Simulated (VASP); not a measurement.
VASP ran on this input.

### INCAR
```
SYSTEM = Al3Sc
PREC = Accurate
ENCUT = 400
EDIFF = 1E-6
NELM = 100
ALGO = Normal
LREAL = .FALSE.
LASPH = .TRUE.
ISMEAR = 1
SIGMA = 0.1
GGA = PE
LMAXMIX = 4
LWAVE = .FALSE.
LCHARG = .FALSE.
ISIF = 2
IBRION = 2
NSW = 40
EDIFFG = 0.01
```

POSCAR:
```
Al3Sc
1
    4.1820000000     0.0000000000     0.0000000000
    0.0000000000     4.1820000000     0.0000000000
    0.0000000000     0.0000000000     4.1820000000
Sc Al
1 3
Direct
  0.0286944046   0.0119560019   0.0000000000
  0.0000000000   0.5000000000   0.5000000000
  0.5000000000   0.0000000000   0.5000000000
  0.5000000000   0.5000000000   0.0000000000
```

File KPOINTS:
```
Automatic mesh
0
Gamma
6 6 6
0 0 0
```

POTCAR, in this order: Sc_sv Al (PBE.64 set). Program: vasp_std.

The run wrote:

standard output:
```
 POSCAR found type information on POSCAR ScAl
 POSCAR found :  2 types and       4 ions
 Reading from existing POTCAR
 Reading from existing POTCAR
 LDA part: xc-table for (Slater+PW92), standard interpolation
 POSCAR, INCAR and KPOINTS ok, starting setup
 WAVECAR not read
 entering main loop
       N       E                     dE             d eps       ncg     rms          rms(c)
DAV:   1     0.947387151169E+02    0.94739E+02   -0.73462E+03  2256   0.104E+03
DAV:   2    -0.135432235546E+02   -0.10828E+03   -0.10657E+03  2288   0.331E+02
DAV:   3    -0.201004490335E+02   -0.65572E+01   -0.61966E+01  3440   0.637E+01
DAV:   4    -0.202332404587E+02   -0.13279E+00   -0.13234E+00  3180   0.991E+00
DAV:   5    -0.202367205415E+02   -0.34801E-02   -0.34781E-02  3310   0.157E+00    0.799E+00
DAV:   6    -0.192318552193E+02    0.10049E+01   -0.52886E+00  3774   0.255E+01    0.272E+00
DAV:   7    -0.191837932656E+02    0.48062E-01   -0.12069E-01  3002   0.321E+00    0.164E+00
DAV:   8    -0.191598805486E+02    0.23913E-01   -0.42703E-02  3416   0.183E+00    0.235E-01
DAV:   9    -0.191594828941E+02    0.39765E-03   -0.38533E-03  2924   0.670E-01    0.104E-01
DAV:  10    -0.191594128326E+02    0.70061E-04   -0.29411E-04  3692   0.190E-01    0.658E-02
DAV:  11    -0.191594148260E+02   -0.19934E-05   -0.57357E-05  3286   0.871E-02    0.297E-02
DAV:  12    -0.191594071398E+02    0.76862E-05   -0.48207E-05  3798   0.863E-02    0.705E-03
DAV:  13    -0.191594069519E+02    0.18787E-06   -0.19862E-06  1978   0.148E-02
   1 F= -.19159407E+02 E0= -.19157381E+02  d E =-.191594E+02
 curvature:   0.00 expect dE= 0.000E+00 dE for cont linesearch  0.000E+00
 trial: gam= 0.00000 g(F)=  0.731E-01 g(S)=  0.000E+00 ort = 0.000E+00 (trialstep = 0.100E+01)
 search vector abs. value=  0.731E-01
 bond charge predicted
       N       E                     dE             d eps       ncg     rms          rms(c)
DAV:   1    -0.191677355989E+02   -0.83285E-02   -0.11233E+01  2728   0.776E+01    0.352E-01
DAV:   2    -0.192106778808E+02   -0.42942E-01   -0.46502E-01  2424   0.656E+00    0.135E-01
DAV:   3    -0.192119690543E+02   -0.12912E-02   -0.19230E-02  3654   0.120E+00    0.869E-02
DAV:   4    -0.192119633688E+02    0.56856E-05   -0.10858E-03  3422   0.365E-01    0.333E-02
DAV:   5    -0.192119528549E+02    0.10514E-04   -0.10227E-04  3648   0.117E-01    0.191E-02
DAV:   6    -0.192119560544E+02   -0.31995E-05   -0.30517E-05  3714   0.690E-02    0.840E-03
DAV:   7    -0.192119557214E+02    0.33299E-06   -0.69302E-06  2926   0.300E-02
   2 F= -.19211956E+02 E0= -.19210020E+02  d E =-.525488E-01
 trial-energy change:   -0.052549  1 .order   -0.052543   -0.073066   -0.032019
 step:   1.7801(harm=  1.7801)  dis= 0.03731  next Energy=   -19.224439 (dE=-0.650E-01)
 bond charge predicted
       N       E                     dE             d eps       ncg     rms          rms(c)
DAV:   1    -0.191992122939E+02    0.12744E-01   -0.68322E+00  2792   0.606E+01    0.269E-01
DAV:   2    -0.192237646277E+02   -0.24552E-01   -0.26571E-01  2484   0.492E+00    0.978E-02
DAV:   3    -0.192245192883E+02   -0.75466E-03   -0.11562E-02  3562   0.937E-01    0.576E-02
DAV:   4    -0.192245254176E+02   -0.61293E-05   -0.45571E-04  3310   0.221E-01    0.211E-02
DAV:   5    -0.192245267472E+02   -0.13296E-05   -0.36899E-05  3466   0.695E-02    0.129E-02
DAV:   6    -0.192245289332E+02   -0.21860E-05   -0.27335E-06  2468   0.221E-02    0.458E-03
DAV:   7    -0.192245289867E+02   -0.53431E-07   -0.16463E-06  1836   0.236E-02
   3 F= -.19224529E+02 E0= -.19222603E+02  d E =-.651220E-01
 curvature:  -0.89 expect dE=-0.757E-03 dE for cont linesearch -0.545E-09
 trial: gam= 0.01174 g(F)=  0.851E-03 g(S)=  0.000E+00 ort =-0.669E-05 (trialstep = 0.116E+01)
 search vector abs. value=  0.861E-03
 reached required accuracy - stopping structural energy minimisation
```

OUTCAR:
```
------------------------ aborting loop because EDIFF is reached ----------------------------------------
  FORCE on cell =-STRESS in cart. coord.  units (eV):
  Direction    XX          YY          ZZ          XY          YZ          ZX
  --------------------------------------------------------------------------------------
  Total       -1.9347342     -1.9379846     -1.9385568     -0.0057123      0.0000000      0.0000000
  in kB      -42.3818406    -42.4530434    -42.4655772     -0.1251333      0.0000000      0.0000000
  external PRESSURE =     -42.4334870 kB  Pullay stress =       0.0000000 kB
  volume of cell :       73.14
      direct lattice vectors                 reciprocal lattice vectors
     4.182000000  0.000000000  0.000000000     0.239120038  0.000000000  0.000000000
     0.000000000  4.182000000  0.000000000     0.000000000  0.239120038  0.000000000
     0.000000000  0.000000000  4.182000000     0.000000000  0.000000000  0.239120038
 POSITION                                       TOTAL-FORCE (eV/Angst)
 -----------------------------------------------------------------------------------
      0.03833      0.01555      0.00000        -0.028218     -0.006560      0.000000
      0.00745      2.10623      2.09100         0.105350     -0.016520      0.000000
      2.12791      0.00303      2.09100        -0.037532      0.044566      0.000000
      2.12831      2.10719      0.00000        -0.039600     -0.021486      0.000000
 -----------------------------------------------------------------------------------
    total drift:                                0.003360      0.001569      0.000001
  FREE ENERGIE OF THE ION-ELECTRON SYSTEM (eV)
  ---------------------------------------------------
  free  energy   TOTEN  =       -19.2245289867 eV

  energy  without entropy=      -19.2187502982  energy(sigma->0) =      -19.22260276

 reached required accuracy - stopping structural energy minimisation
```
(Selected blocks of OUTCAR.)

### Question
The run ends quietly. Is anything wrong with it?

### Answer
The cause: EDIFFG is positive, so the stop tests the energy change and not the forces. The run ends without an error. Against the sound run, the energy per atom (σ→0) stays essentially unchanged; the pressure increases by 0.01 GPa; the largest force goes up by 0.099 eV/Å. To mend it, set EDIFFG = -0.01.

The mended run (PBE GGA, plane waves, VASP's PBE PAW potentials (set 64)) converges, and its OSZICAR ends with
```
   6 F= -.19226401E+02 E0= -.19224478E+02  d E =-.187247E-02
```

The compound is Al3Sc in the L1_2 structure. In the starting cell atoms are displaced from their ideal sites.
